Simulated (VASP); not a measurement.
Here is the system:

```
WO3
1.0
    5.21762     0.00000     0.00000
    0.00000     5.21762     0.00000
    0.00000     0.00000     7.75039
W O
4 12
Cartesian
  0.00000   2.60881   1.70595
  2.60881   0.00000   2.16924
  2.60881   0.00000   6.04444
  0.00000   2.60881   5.58114
  1.55929   1.55929   5.81279
  1.04952   4.16811   5.81279
  3.65833   3.65833   5.81279
  4.16811   1.04952   5.81279
  1.04952   1.04952   1.93760
  1.55929   3.65833   1.93760
  4.16811   4.16811   1.93760
  3.65833   1.55929   1.93760
  0.00000   2.60881   7.68382
  2.60881   0.00000   3.94176
  2.60881   0.00000   0.06657
  0.00000   2.60881   3.80863
```

All values below come from LDA (Ceperley-Alder, Perdew-Zunger), VASP's LDA PAW potentials (set 64) (plane waves; VASP). Settings: LREAL = Auto, 520 eV cut-off, 10×10×7 Γ-centred mesh, Gaussian smearing of 0.010 eV, potentials W_sv O.

**Question.** Give the direction-averaged independent-particle dielectric function (no local fields, no excitons; a broadening of 0.1 eV leaves a tail below the gap, and fine structure carries the noise of the k-mesh).

**Answer.** 
```json
[
 {"ħω (eV)": "0.00", "ε₁": "7.93", "ε₂": "0.00"},
 {"ħω (eV)": "0.50", "ε₁": "8.09", "ε₂": "0.00"},
 {"ħω (eV)": "1.10", "ε₁": "8.80", "ε₂": "0.12"},
 {"ħω (eV)": "1.60", "ε₁": "10.38", "ε₂": "1.12"},
 {"ħω (eV)": "2.20", "ε₁": "9.04", "ε₂": "2.43"},
 {"ħω (eV)": "2.80", "ε₁": "9.58", "ε₂": "4.47"},
 {"ħω (eV)": "3.30", "ε₁": "7.21", "ε₂": "5.71"},
 {"ħω (eV)": "3.90", "ε₁": "5.44", "ε₂": "7.40"},
 {"ħω (eV)": "4.50", "ε₁": "3.43", "ε₂": "7.90"},
 {"ħω (eV)": "5.00", "ε₁": "1.19", "ε₂": "8.08"},
 {"ħω (eV)": "5.60", "ε₁": "-0.64", "ε₂": "5.17"},
 {"ħω (eV)": "6.20", "ε₁": "-0.14", "ε₂": "2.98"},
 {"ħω (eV)": "6.70", "ε₁": "0.74", "ε₂": "1.64"},
 {"ħω (eV)": "7.30", "ε₁": "1.89", "ε₂": "2.54"},
 {"ħω (eV)": "7.90", "ε₁": "2.00", "ε₂": "2.19"},
 {"ħω (eV)": "8.40", "ε₁": "2.34", "ε₂": "2.49"},
 {"ħω (eV)": "9.00", "ε₁": "1.98", "ε₂": "3.44"},
 {"ħω (eV)": "9.60", "ε₁": "0.97", "ε₂": "4.44"},
 {"ħω (eV)": "10.10", "ε₁": "-0.29", "ε₂": "3.11"},
 {"ħω (eV)": "10.70", "ε₁": "-0.24", "ε₂": "2.59"},
 {"ħω (eV)": "11.30", "ε₁": "0.10", "ε₂": "2.09"},
 {"ħω (eV)": "11.80", "ε₁": "0.29", "ε₂": "1.54"},
 {"ħω (eV)": "12.40", "ε₁": "0.90", "ε₂": "1.47"},
 {"ħω (eV)": "13.00", "ε₁": "0.96", "ε₂": "2.10"}
]
```
ε₂ peaks at 2.0 eV (height 6.6), 3.0 eV (height 9.9), 3.6 eV (height 9.4), 4.1 eV (height 8.8), 9.8 eV (height 4.9); ε₁(0) averages 7.93, so the electronic refractive index below the gap tends to √7.93 = 2.82.

The structure comes from a computed database's WO3 entry (P4/ncc); how it stands against other phases isn't given here. It was relaxed first.
